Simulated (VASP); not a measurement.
These are PBE GGA, VASP's PBE PAW potentials (set 64) (plane waves; VASP) values and carry that method's errors.

The input files of a VASP run:

### POSCAR
```
CdI2
1
    2.1556150000    -3.6205210000     0.0000000000
    2.1556150000     3.6205210000     0.0000000000
    0.0000000000     0.0000000000     6.9132450000
Cd I
1 2
Direct
  0.0000000000   0.0000000000   0.0000000000
  0.3333330000   0.6666670000   0.2490000000
  0.6871360000   0.3538020000   0.7510000000
```

KPOINTS:
```
Automatic mesh
0
Gamma
6 6 3
0 0 0
```

INCAR:
```
ALGO  =  Normal
EDIFF  =  1E-6
ENCUT  =  400
GGA  =  PE
ISIF  =  2
ISMEAR  =  0
LASPH  =  .True.
LCHARG  =  .False.
LMAXMIX  =  4
LREAL  =  .False.
LWAVE  =  .False.
NELM  =  100
PREC  =  Accurate
SIGMA  =  0.05
SYSTEM  =  CdI2
```

POTCAR, in this order: Cd I (PBE.64 set). Program: vasp_std.

What VASP printed:

File OSZICAR:
```
       N       E                     dE             d eps       ncg     rms          rms(c)
DAV:   1     0.142373594011E+03    0.14237E+03   -0.10115E+04  1904   0.106E+03
DAV:   2     0.169504582953E+01   -0.14068E+03   -0.13845E+03  2365   0.255E+02
DAV:   3    -0.570963866713E+01   -0.74047E+01   -0.73958E+01  2248   0.613E+01
DAV:   4    -0.581935118886E+01   -0.10971E+00   -0.10970E+00  3015   0.676E+00
DAV:   5    -0.581978138617E+01   -0.43020E-03   -0.43019E-03  2517   0.401E-01    0.669E+00
DAV:   6    -0.550819160151E+01    0.31159E+00   -0.70069E-01  1994   0.884E+00    0.553E+00
DAV:   7    -0.548353794078E+01    0.24654E-01   -0.24569E-01  2233   0.326E+00    0.213E+00
DAV:   8    -0.548290574727E+01    0.63219E-03   -0.32221E-02  2080   0.215E+00    0.444E-01
DAV:   9    -0.548278397710E+01    0.12177E-03   -0.30549E-03  2401   0.641E-01    0.144E-01
DAV:  10    -0.548281360102E+01   -0.29624E-04   -0.33242E-04  2182   0.192E-01    0.364E-02
DAV:  11    -0.548282380192E+01   -0.10201E-04   -0.25780E-05  2433   0.457E-02    0.160E-02
DAV:  12    -0.548282488759E+01   -0.10857E-05   -0.20898E-06  1996   0.128E-02    0.842E-03
DAV:  13    -0.548282493320E+01   -0.45615E-07   -0.10997E-06  1631   0.859E-03
   1 F= -.54828249E+01 E0= -.54828249E+01  d E =-.131285E-11
```

### OUTCAR
```
------------------------ aborting loop because EDIFF is reached ----------------------------------------
  FORCE on cell =-STRESS in cart. coord.  units (eV):
  Direction    XX          YY          ZZ          XY          YZ          ZX
  --------------------------------------------------------------------------------------
  Total        0.8256307      1.3340568      0.9863952      0.0136766     -0.0171842      0.1581611
  in kB       12.2586374     19.8075471     14.6456049      0.2030653     -0.2551446      2.3483138
  external PRESSURE =      15.5705965 kB  Pullay stress =       0.0000000 kB
  volume of cell :      107.91
      direct lattice vectors                 reciprocal lattice vectors
     2.155615000 -3.620521000  0.000000000     0.231952366 -0.138101671  0.000000000
     2.155615000  3.620521000  0.000000000     0.231952366  0.138101671  0.000000000
     0.000000000  0.000000000  6.913245000     0.000000000  0.000000000  0.144649871
  FREE ENERGIE OF THE ION-ELECTRON SYSTEM (eV)
  ---------------------------------------------------
  free  energy   TOTEN  =        -5.4828249332 eV

  energy  without entropy=       -5.4828249332  energy(sigma->0) =       -5.48282493
```
(Selected blocks of OUTCAR.)

The compound is CdI2 in the 1T layered structure. The cell was not relaxed at this level, atoms are displaced from their ideal sites.
